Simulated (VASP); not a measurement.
Here is a VASP 6.6.1 calculation.

File POSCAR:

```
NaScTe2
1.0
    4.0957833700      0.0092978800     -0.0011923400
   -2.0398396700      3.5344487500      0.0088142000
   -2.0473297100      1.1919330200      7.3699173600
Na Sc Te
1 1 2
Direct
    0.0492740000      0.8858680000      0.9737310000
    0.5405010000      0.5516370000      0.4765860000
    0.2601410000      0.6851300000      0.7283620000
    0.6993350000      0.2751280000      0.2849740000
```

Contents of INCAR.step1:

```
SYSTEM = NaScTe2
PREC     = Accurate       ! precision mode
ENCUT    = 520            ! plane-wave cutoff, eV
ISMEAR   = -1             ! smearing method
SIGMA    = 0.0216         ! smearing width, eV
LREAL    = .FALSE.        ! projectors in reciprocal space
LASPH    = .TRUE.         ! aspherical terms in the spheres
NELM     = 100            ! most SCF steps
NBANDS   = 23             ! bands
GGA      = PE             ! functional
ALGO     = Normal         ! electronic algorithm
EDIFF    = 1E-4           ! SCF threshold, eV
LWAVE    = .TRUE.         ! write WAVECAR
LCHARG   = .FALSE.        ! write CHGCAR
```

File INCAR.step2:

```
SYSTEM = NaScTe2
PREC     = Accurate       ! precision mode
ENCUT    = 520            ! plane-wave cutoff, eV
EDIFF    = 1E-7           ! SCF threshold, eV
ISMEAR   = -1             ! smearing method
SIGMA    = 0.0216         ! smearing width, eV
LREAL    = .FALSE.        ! projectors in reciprocal space
LASPH    = .TRUE.         ! aspherical terms in the spheres
NELM     = 100            ! most SCF steps
ALGO     = Normal         ! electronic algorithm
ISIF     = 2              ! what is computed and relaxed
LWAVE    = .FALSE.        ! write WAVECAR
LCHARG   = .FALSE.        ! write CHGCAR
METAGGA  = R2SCAN         ! meta-GGA
LMIXTAU  = .TRUE.       
NBANDS   = 23             ! bands
ISTART   = 1
```

File KPOINTS:

```
Automatic mesh
0
Gamma
  5 5 3
  0.5 0.5 0
```

Potentials or basis: VASP PAW PBE potentials, release 64 (Na_pv, Sc_sv, Te).

Run with:

```console
$ cat potpaw_PBE.64/Na_pv/POTCAR potpaw_PBE.64/Sc_sv/POTCAR potpaw_PBE.64/Te/POTCAR > POTCAR
$ cp INCAR.step1 INCAR
$ mpirun -np 1 vasp_std > vasp.out
$ cp INCAR.step2 INCAR
$ mpirun -np 1 vasp_std > vasp.out
```

Q: Predict the largest force.

A: 4.187 eV/Å.

Q: Estimate the pressure.

A: 9.2 GPa.

Q: Estimate the band gap on the k mesh.

A: 0.80 eV, indirect (least direct gap 1.34 eV).

Forces on the atoms (eV/Å):
```
Na  -0.562  0.423  0.407
Sc  -2.065  0.786  2.928
Te  -0.154  0.240 -0.560
Te   2.780 -1.449 -2.776
```

Caveat: the PAW data sets were made with another functional, which shifts forces and pressure a little; spin-orbit coupling is left out, which moves the levels of the heavy elements. A k mesh can miss the band edges.

The r2SCAN single point behind this (4 atoms in its input) took 8.9 min (wall time) on one MPI rank of Intel Xeon Platinum 8375C (Ice Lake). The host was shared, so the time is rough.
